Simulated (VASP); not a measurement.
Input:

```
NbN
1.0
    0.00000     2.20527     2.20527
    2.20527     0.00000     2.20527
    2.20527     2.20527     0.00000
Nb N
1 1
Direct
  0.00000   0.00000   0.00000
  0.50000   0.50000   0.50000
```

Method: r2SCAN meta-GGA, VASP's PBE PAW potentials (set 64) (plane waves; VASP). Numerical set-up: 520 eV cut-off, 16×16×16 Γ-centred mesh, tetrahedra with Blöchl corrections, potentials Nb_sv N.

Task: Give the energies of bands 6 to 12 at the high-symmetry points, in eV from the Fermi level.

Result: 
| band | Γ | X | U | L | W |
|---|---|---|---|---|---|
| 6 | -3.61 | -6.07 | -7.09 | -9.45 | -6.99 |
| 7 | -3.61 | -5.07 | -6.29 | -7.37 | -6.30 |
| 8 | -3.61 | -4.29 | -5.93 | -7.37 | -6.30 |
| 9 | -2.03 | -4.29 | -1.94 | 1.48 | -0.11 |
| 10 | -2.03 | 1.69 | 1.98 | 1.48 | -0.11 |
| 11 | -2.03 | 2.76 | 2.19 | 2.04 | 2.77 |
| 12 | -0.06 | 2.76 | 4.17 | 4.89 | 3.52 |

It has no gap at this level: it comes out as a metal or semimetal.

The structure was generated: NbN was put into the rock salt type (Fm-3m), which need not be its known phase. It was relaxed first, which changed the volume by -34 %. VASP warned that the highest band is occupied, so more bands are needed.
